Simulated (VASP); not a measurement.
Calculation: PBE GGA, VASP's PBE PAW potentials (set 64) (plane waves; VASP).

A VASP calculation is set up with these files.

**INCAR**
```
SYSTEM  =  HfN(110) slab
PREC  =  Normal; ENCUT  =  450; LREAL  =  Auto
LASPH  =  .True.
EDIFF  =  1E-5; NELM  =  100; NELMIN  =  4
ALGO  =  Normal; LMAXMIX  =  6
ISMEAR  =  1; SIGMA  =  0.1
GGA  =  PE
IBRION  =  2; NSW  =  50; ISIF  =  2
EDIFFG  =  -0.03
LWAVE  =  .True.; LCHARG  =  .False.
DIPOL  =  0.5 0.5 0.5
LDIPOL  =  .True.; IDIPOL  =  3
```

File POSCAR:
```
HfN(110) slab
1
    3.2062957394    -0.0000000000    -0.0000000000
   -0.0000000000     4.5343864245     0.0000000000
    0.0000000000     0.0000000000    31.0792192500
Hf N
10 10
Direct
  0.0000000000   0.0000000000   0.2678780000
  0.5000000000   0.5000000000   0.3194610000
  0.0000000000   0.0000000000   0.3710430000
  0.5000000000   0.5000000000   0.4226260000
  0.0000000000   0.0000000000   0.4742090000
  0.5000000000   0.5000000000   0.5257910000
  0.0000000000   0.0000000000   0.5773740000
  0.5000000000   0.5000000000   0.6289570000
  0.0000000000   0.0000000000   0.6805390000
  0.5000000000   0.5000000000   0.7321220000
  0.5000000000   0.0000000000   0.3194610000
  0.0000000000   0.5000000000   0.2678780000
  0.5000000000   0.0000000000   0.4226260000
  0.0000000000   0.5000000000   0.3710430000
  0.5000000000   0.0000000000   0.5257910000
  0.0000000000   0.5000000000   0.4742090000
  0.5000000000   0.0000000000   0.6289570000
  0.0000000000   0.5000000000   0.5773740000
  0.5000000000   0.0000000000   0.7321220000
  0.0000000000   0.5000000000   0.6805390000
```

**KPOINTS**
```
K-points
0
Gamma
  9 6 1
0 0 0
```

POTCAR, in this order: Hf_pv N (PBE.64 set). Program: vasp_std.

The resulting files:

### OUTCAR
```
 ion  position               nearest neighbor table
   1  0.000  0.000  0.268-  12 2.27  12 2.27  11 2.27  11 2.27   3 3.21   2 3.21   2 3.21   2 3.21
                             2 3.21
   2  0.500  0.500  0.319-  14 2.27  14 2.27  11 2.27  11 2.27  12 2.27  12 2.27   3 3.21   3 3.21
                             3 3.21   3 3.21   4 3.21   1 3.21   1 3.21   1 3.21   1 3.21
   3  0.000  0.000  0.371-  11 2.27  11 2.27  14 2.27  14 2.27  13 2.27  13 2.27   2 3.21   2 3.21
                             2 3.21   2 3.21   1 3.21   4 3.21   4 3.21   4 3.21   4 3.21   5 3.21
   4  0.500  0.500  0.423-  13 2.27  13 2.27  16 2.27  14 2.27  14 2.27  16 2.27   6 3.21   2 3.21
                             5 3.21   3 3.21   3 3.21   5 3.21   5 3.21   3 3.21   3 3.21   5 3.21
   5  0.000  0.000  0.474-  15 2.27  15 2.27  16 2.27  16 2.27  13 2.27  13 2.27   6 3.21   6 3.21
                             6 3.21   6 3.21   7 3.21   4 3.21   4 3.21   4 3.21   4 3.21   3 3.21
   6  0.500  0.500  0.526-  16 2.27  16 2.27  15 2.27  15 2.27  18 2.27  18 2.27   5 3.21   5 3.21
                             5 3.21   5 3.21   4 3.21   7 3.21   7 3.21   7 3.21   7 3.21   8 3.21
   7  0.000  0.000  0.577-  18 2.27  18 2.27  15 2.27  17 2.27  15 2.27  17 2.27   5 3.21   9 3.21
                             8 3.21   6 3.21   6 3.21   8 3.21   8 3.21   6 3.21   6 3.21   8 3.21
   8  0.500  0.500  0.629-  20 2.27  20 2.27  17 2.27  17 2.27  18 2.27  18 2.27   9 3.21   9 3.21
                             9 3.21   9 3.21  10 3.21   7 3.21   7 3.21   7 3.21   7 3.21   6 3.21
   9  0.000  0.000  0.681-  17 2.27  17 2.27  20 2.27  20 2.27  19 2.27  19 2.27   8 3.21   8 3.21
                             8 3.21   8 3.21   7 3.21  10 3.21  10 3.21  10 3.21  10 3.21
  10  0.500  0.500  0.732-  19 2.27  19 2.27  20 2.27  20 2.27   8 3.21   9 3.21   9 3.21   9 3.21
                             9 3.21
  11  0.500  0.000  0.319-   3 2.27   3 2.27   2 2.27   2 2.27   1 2.27   1 2.27
  12  0.000  0.500  0.268-   1 2.27   1 2.27   2 2.27   2 2.27
  13  0.500  0.000  0.423-   4 2.27   4 2.27   5 2.27   3 2.27   3 2.27   5 2.27
  14  0.000  0.500  0.371-   2 2.27   2 2.27   3 2.27   3 2.27   4 2.27   4 2.27
  15  0.500  0.000  0.526-   5 2.27   5 2.27   6 2.27   6 2.27   7 2.27   7 2.27
  16  0.000  0.500  0.474-   6 2.27   6 2.27   5 2.27   5 2.27   4 2.27   4 2.27
  17  0.500  0.000  0.629-   9 2.27   9 2.27   8 2.27   8 2.27   7 2.27   7 2.27
  18  0.000  0.500  0.577-   7 2.27   7 2.27   8 2.27   6 2.27   6 2.27   8 2.27
  19  0.500  0.000  0.732-  10 2.27  10 2.27   9 2.27   9 2.27
  20  0.000  0.500  0.681-   8 2.27   8 2.27   9 2.27   9 2.27  10 2.27  10 2.27
  LATTYP: Found a simple orthorhombic cell.
 ALAT       =     3.2062957394
 B/A-ratio  =     1.4142134079
 C/A-ratio  =     9.6931854626
 Subroutine PRICEL returns:
 Original cell was already a primitive cell.
 Subroutine GETGRP returns: Found  8 space group operations
The static configuration has the point symmetry C_2v.
 The point group associated with its full space group is D_2h.
The dynamic configuration has the point symmetry C_2v.
 Subroutine INISYM returns: Found  8 space group operations
 Subroutine IBZKPT returns following result:
 Found     20 irreducible k-points:

 Following reciprocal coordinates:
            Coordinates               Weight
  0.000000  0.000000  0.000000      1.000000
  0.111111  0.000000  0.000000      2.000000
  0.222222  0.000000  0.000000      2.000000
  0.333333  0.000000  0.000000      2.000000
  0.444444  0.000000  0.000000      2.000000
  0.000000  0.166667  0.000000      2.000000
  0.111111  0.166667  0.000000      4.000000
  0.222222  0.166667  0.000000      4.000000
  0.333333  0.166667  0.000000      4.000000
  0.444444  0.166667  0.000000      4.000000
  0.000000  0.333333  0.000000      2.000000
  0.111111  0.333333  0.000000      4.000000
  0.222222  0.333333  0.000000      4.000000
  0.333333  0.333333  0.000000      4.000000
  0.444444  0.333333  0.000000      4.000000
  0.000000  0.500000  0.000000      1.000000
  0.111111  0.500000  0.000000      2.000000
  0.222222  0.500000  0.000000      2.000000
  0.333333  0.500000  0.000000      2.000000
  0.444444  0.500000  0.000000      2.000000
   k-points           NKPTS =     20   k-points in BZ     NKDIM =     20   number of bands    NBANDS=     90
   number of dos      NEDOS =    301   number of ions     NIONS =     20
   total plane-waves  NPLWV =  69984
   dimension x,y,z NGX =    18 NGY =   24 NGZ =  162
   dimension x,y,z NGXF=    36 NGYF=   48 NGZF=  324
   ions per type =              10  10
   PREC   = normal    normal or accurate (medium, high low for compatibility)
   ISTART =      0    job   : 0-new  1-cont  2-samecut
...
```

### OSZICAR
```
...
DAV:  14    -0.214069434360E+03    0.74981E+00   -0.85769E+00  4808   0.836E+00    0.950E+00
DAV:  15    -0.213563234850E+03    0.50620E+00   -0.16634E+00  4328   0.321E+00    0.720E+00
DAV:  16    -0.213101190316E+03    0.46204E+00   -0.53492E-01  4416   0.191E+00    0.565E+00
DAV:  17    -0.212788747358E+03    0.31244E+00   -0.51692E-01  4912   0.209E+00    0.419E+00
DAV:  18    -0.212514187463E+03    0.27456E+00   -0.53923E-01  4360   0.225E+00    0.222E+00
DAV:  19    -0.212454905425E+03    0.59282E-01   -0.21742E-01  4488   0.139E+00    0.135E+00
DAV:  20    -0.212444695938E+03    0.10209E-01   -0.34268E-02  4592   0.564E-01    0.124E+00
DAV:  21    -0.212438802746E+03    0.58932E-02   -0.52150E-02  4440   0.681E-01    0.924E-01
DAV:  22    -0.212437592434E+03    0.12103E-02   -0.25975E-02  4256   0.477E-01    0.611E-01
DAV:  23    -0.212435677438E+03    0.19150E-02   -0.50860E-03  4680   0.285E-01    0.556E-01
DAV:  24    -0.212435322880E+03    0.35456E-03   -0.13535E-03  4504   0.131E-01    0.393E-01
DAV:  25    -0.212435183355E+03    0.13952E-03   -0.26214E-04  4544   0.562E-02    0.330E-01
DAV:  26    -0.212435195952E+03   -0.12596E-04   -0.13081E-04  4416   0.330E-02    0.231E-01
DAV:  27    -0.212435137263E+03    0.58688E-04   -0.18486E-03  4664   0.121E-01    0.146E-01
DAV:  28    -0.212435167071E+03   -0.29808E-04   -0.25353E-04  4208   0.443E-02    0.783E-02
DAV:  29    -0.212435195185E+03   -0.28113E-04   -0.60891E-05  3392   0.207E-02    0.601E-02
DAV:  30    -0.212435230013E+03   -0.34828E-04   -0.48365E-05  3216   0.238E-02    0.309E-02
DAV:  31    -0.212435253453E+03   -0.23441E-04   -0.14189E-05  2576   0.131E-02    0.250E-02
DAV:  32    -0.212435270697E+03   -0.17243E-04   -0.18102E-05  2776   0.103E-02    0.297E-02
DAV:  33    -0.212435284971E+03   -0.14275E-04   -0.15820E-05  2568   0.108E-02    0.205E-02
DAV:  34    -0.212435302487E+03   -0.17515E-04   -0.69988E-06  2520   0.735E-03    0.159E-02
DAV:  35    -0.212435303413E+03   -0.92663E-06   -0.17060E-06  2130   0.427E-03
   1 F= -.21243530E+03 E0= -.21243575E+03  d E =-.212435E+03
       N       E                     dE             d eps       ncg     rms          rms(c)
DAV:   1    -0.212407663033E+03    0.27639E-01   -0.97085E+01  3600   0.329E+01    0.109E+01
DAV:   2    -0.212763244510E+03   -0.35558E+00   -0.38379E+00  4288   0.635E+00    0.467E+00
DAV:   3    -0.212842045649E+03   -0.78801E-01   -0.69721E-01  4872   0.330E+00    0.423E+00
DAV:   4    -0.213043944201E+03   -0.20190E+00   -0.34287E+00  4840   0.520E+00    0.782E+00
DAV:   5    -0.212805858862E+03    0.23809E+00   -0.36730E-01  4540   0.188E+00    0.380E+00
DAV:   6    -0.212768074708E+03    0.37784E-01   -0.67007E-02  4536   0.910E-01    0.228E+00
DAV:   7    -0.212740793532E+03    0.27281E-01   -0.68403E-02  4992   0.879E-01    0.303E-01
DAV:   8    -0.212740981213E+03   -0.18768E-03   -0.18138E-02  4456   0.513E-01    0.620E-01
DAV:   9    -0.212740542544E+03    0.43867E-03   -0.51404E-03  4304   0.235E-01    0.301E-01
DAV:  10    -0.212740507077E+03    0.35467E-04   -0.37309E-04  4352   0.649E-02    0.207E-01
DAV:  11    -0.212740454979E+03    0.52099E-04   -0.89235E-04  4214   0.850E-02    0.102E-01
DAV:  12    -0.212740413175E+03    0.41804E-04   -0.18707E-04  4384   0.650E-02    0.111E-01
DAV:  13    -0.212740373775E+03    0.39400E-04   -0.11574E-04  4032   0.303E-02    0.376E-02
DAV:  14    -0.212740374431E+03   -0.65676E-06   -0.10305E-05  2486   0.124E-02
   2 F= -.21274037E+03 E0= -.21273853E+03  d E =-.305071E+00
       N       E                     dE             d eps       ncg     rms          rms(c)
DAV:   1    -0.212729204041E+03    0.11170E-01   -0.10285E+01  3600   0.107E+01    0.383E+00
DAV:   2    -0.212763136979E+03   -0.33933E-01   -0.37682E-01  4312   0.201E+00    0.155E+00
DAV:   3    -0.212764421352E+03   -0.12844E-02   -0.31968E-02  4318   0.542E-01    0.136E+00
DAV:   4    -0.212778420577E+03   -0.13999E-01   -0.12308E-01  4790   0.111E+00    0.182E+00
DAV:   5    -0.212763610109E+03    0.14810E-01   -0.11959E-01  5208   0.111E+00    0.636E-01
DAV:   6    -0.212761724088E+03    0.18860E-02   -0.14830E-02  4604   0.432E-01    0.225E-01
DAV:   7    -0.212761509544E+03    0.21454E-03   -0.14527E-03  4108   0.149E-01    0.476E-02
DAV:   8    -0.212761533148E+03   -0.23605E-04   -0.21404E-04  4300   0.518E-02    0.753E-02
DAV:   9    -0.212761517001E+03    0.16147E-04   -0.47527E-05  3368   0.245E-02    0.317E-02
DAV:  10    -0.212761512978E+03    0.40231E-05   -0.24217E-05  2616   0.216E-02
   3 F= -.21276151E+03 E0= -.21275884E+03  d E =-.326210E+00
       N       E                     dE             d eps       ncg     rms          rms(c)
DAV:   1    -0.212761247229E+03    0.26977E-03   -0.68603E-02  3628   0.879E-01    0.321E-01
DAV:   2    -0.212761472684E+03   -0.22546E-03   -0.24934E-03  4344   0.164E-01    0.129E-01
DAV:   3    -0.212761525462E+03   -0.52778E-04   -0.44401E-04  4264   0.626E-02    0.157E-01
DAV:   4    -0.212761496260E+03    0.29202E-04   -0.70257E-04  4192   0.854E-02    0.873E-02
DAV:   5    -0.212761471371E+03    0.24889E-04   -0.29234E-04  3536   0.593E-02    0.374E-02
DAV:   6    -0.212761466337E+03    0.50335E-05   -0.83626E-05  2980   0.327E-02
   4 F= -.21276147E+03 E0= -.21275878E+03  d E =-.326163E+00
       N       E                     dE             d eps       ncg     rms          rms(c)
DAV:   1    -0.212763327611E+03   -0.18562E-02   -0.29466E+00  3600   0.643E+00    0.163E+00
DAV:   2    -0.212772718049E+03   -0.93904E-02   -0.10186E-01  4160   0.105E+00    0.127E+00
DAV:   3    -0.212790373534E+03   -0.17655E-01   -0.12671E-01  4846   0.116E+00    0.195E+00
DAV:   4    -0.212775115206E+03    0.15258E-01   -0.17321E-01  5076   0.125E+00    0.126E+00
DAV:   5    -0.212770971618E+03    0.41436E-02   -0.94122E-03  4378   0.339E-01    0.489E-01
DAV:   6    -0.212770866711E+03    0.10491E-03   -0.10341E-03  4296   0.113E-01    0.320E-01
DAV:   7    -0.212770421981E+03    0.44473E-03   -0.12838E-03  4388   0.112E-01    0.526E-02
DAV:   8    -0.212770422306E+03   -0.32470E-06   -0.20329E-04  4184   0.455E-02    0.329E-02
DAV:   9    -0.212770421749E+03    0.55654E-06   -0.18163E-05  2742   0.164E-02
   5 F= -.21277042E+03 E0= -.21276785E+03  d E =-.895541E-02
       N       E                     dE             d eps       ncg     rms          rms(c)
DAV:   1    -0.212769814030E+03    0.60828E-03   -0.68665E-01  3600   0.310E+00    0.786E-01
DAV:   2    -0.212772036562E+03   -0.22225E-02   -0.23953E-02  4160   0.510E-01    0.618E-01
DAV:   3    -0.212776270227E+03   -0.42337E-02   -0.31080E-02  4838   0.572E-01    0.975E-01
DAV:   4    -0.212772382648E+03    0.38876E-02   -0.38012E-02  5030   0.598E-01    0.567E-01
DAV:   5    -0.212771609649E+03    0.77300E-03   -0.17199E-03  4276   0.146E-01    0.245E-01
DAV:   6    -0.212771565591E+03    0.44058E-04   -0.21295E-04  4400   0.521E-02    0.159E-01
DAV:   7    -0.212771461751E+03    0.10384E-03   -0.30529E-04  3620   0.551E-02    0.244E-02
DAV:   8    -0.212771463545E+03   -0.17939E-05   -0.52312E-05  3760   0.236E-02
   6 F= -.21277146E+03 E0= -.21276898E+03  d E =-.999721E-02
       N       E                     dE             d eps       ncg     rms          rms(c)
DAV:   1    -0.212770302707E+03    0.11590E-02   -0.73240E-01  3600   0.305E+00    0.865E-01
DAV:   2    -0.212773229574E+03   -0.29269E-02   -0.32828E-02  4096   0.639E-01    0.374E-01
DAV:   3    -0.212775549196E+03   -0.23196E-02   -0.14973E-02  4854   0.408E-01    0.760E-01
DAV:   4    -0.212773306874E+03    0.22423E-02   -0.17108E-02  4782   0.411E-01    0.300E-01
DAV:   5    -0.212773067176E+03    0.23970E-03   -0.15808E-03  4446   0.135E-01    0.599E-02
DAV:   6    -0.212773131488E+03   -0.64312E-04   -0.48437E-04  4456   0.701E-02    0.119E-01
DAV:   7    -0.212773070320E+03    0.61168E-04   -0.19379E-04  3236   0.483E-02    0.210E-02
DAV:   8    -0.212773071016E+03   -0.69579E-06   -0.18032E-05  2632   0.160E-02
   7 F= -.21277307E+03 E0= -.21277055E+03  d E =-.160747E-02
```

### OUTCAR
```
------------------------ aborting loop because EDIFF is reached ----------------------------------------
  FORCE on cell =-STRESS in cart. coord.  units (eV):
  Direction    XX          YY          ZZ          XY          YZ          ZX
  --------------------------------------------------------------------------------------
  Total        0.2153517    -12.0189219     -1.8584742      0.0000000      0.0000000      0.0000000
  in kB        0.7636013    -42.6170994     -6.5898405      0.0000000      0.0000000      0.0000000
  external PRESSURE =     -16.1477795 kB  Pullay stress =       0.0000000 kB
  volume of cell :      451.85
      direct lattice vectors                 reciprocal lattice vectors
     3.206295739  0.000000000  0.000000000     0.311886389  0.000000000  0.000000000
     0.000000000  4.534386425  0.000000000     0.000000000  0.220537005  0.000000000
     0.000000000  0.000000000 31.079219250     0.000000000  0.000000000  0.032175840
 POSITION                                       TOTAL-FORCE (eV/Angst)
 -----------------------------------------------------------------------------------
      0.00000      0.00000      8.37904         0.000000      0.000000      0.006661
      1.60315      2.26719      9.83604         0.000000      0.000000      0.016294
      0.00000      0.00000     11.50005         0.000000      0.000000     -0.005202
      1.60315      2.26719     13.14688         0.000000      0.000000     -0.007410
      0.00000      0.00000     14.75780         0.000000      0.000000      0.014718
      1.60315      2.26719     16.32142         0.000000      0.000000     -0.014718
      0.00000      0.00000     17.93233         0.000000      0.000000      0.007410
      1.60315      2.26719     19.57917         0.000000      0.000000      0.005202
      0.00000      0.00000     21.24318         0.000000      0.000000     -0.016294
      1.60315      2.26719     22.70018         0.000000      0.000000     -0.006661
      1.60315      0.00000      9.88942         0.000000      0.000000      0.016057
      0.00000      2.26719      8.41422         0.000000      0.000000      0.006598
      1.60315      0.00000     13.13059         0.000000      0.000000     -0.003205
      0.00000      2.26719     11.53437         0.000000      0.000000      0.008449
      1.60315      0.00000     16.35396         0.000000      0.000000      0.001843
      0.00000      2.26719     14.72526         0.000000      0.000000     -0.001843
      1.60315      0.00000     19.54485         0.000000      0.000000     -0.008449
      0.00000      2.26719     17.94863         0.000000      0.000000      0.003205
      1.60315      0.00000     22.66500         0.000000      0.000000     -0.006598
      0.00000      2.26719     21.18980         0.000000      0.000000     -0.016057
 -----------------------------------------------------------------------------------
    total drift:                                0.000000      0.000000      0.000000
  FREE ENERGIE OF THE ION-ELECTRON SYSTEM (eV)
  ---------------------------------------------------
  free  energy   TOTEN  =      -212.7730710161 eV

  energy  without entropy=     -212.7655031129  energy(sigma->0) =     -212.77054838

 reached required accuracy - stopping structural energy minimisation
```
(Selected blocks of OUTCAR.)

**CONTCAR**
```
HfN(110) slab
   1.00000000000000
     3.2062957393999998    0.0000000000000000    0.0000000000000000
     0.0000000000000000    4.5343864245000001    0.0000000000000000
     0.0000000000000000    0.0000000000000000   31.0792192500000013
  Hf              N
    10    10
Direct
     0.0000000000000000    0.0000000000000000    0.2696025040024246
     0.5000000000000000    0.5000000000000000    0.3164827754645692
     0.0000000000000000    0.0000000000000000    0.3700238250352316
     0.5000000000000000    0.5000000000000000    0.4230120593961283
     0.0000000000000000    0.0000000000000000    0.4748445505249888
     0.5000000000000000    0.5000000000000000    0.5251554494750112
     0.0000000000000000    0.0000000000000000    0.5769879406038716
     0.5000000000000000    0.5000000000000000    0.6299761749647683
     0.0000000000000000    0.0000000000000000    0.6835172245354308
     0.5000000000000000    0.5000000000000000    0.7303974959975754
     0.5000000000000000    0.0000000000000000    0.3182003715216607
     0.0000000000000000    0.5000000000000000    0.2707344746772366
     0.5000000000000000    0.0000000000000000    0.4224876188113301
     0.0000000000000000    0.5000000000000000    0.3711279569961697
     0.5000000000000000    0.0000000000000000    0.5262025171708099
     0.0000000000000000    0.5000000000000000    0.4737974828291902
     0.5000000000000000    0.0000000000000000    0.6288720430038303
     0.0000000000000000    0.5000000000000000    0.5775123811886698
     0.5000000000000000    0.0000000000000000    0.7292655253227632
     0.0000000000000000    0.5000000000000000    0.6817996284783394
```

At this cut-off the stress carries a Pulay error, which pulls relaxed volumes low.

The cell is a thin slab with vacuum, built from HfN (rock salt): (110) face.
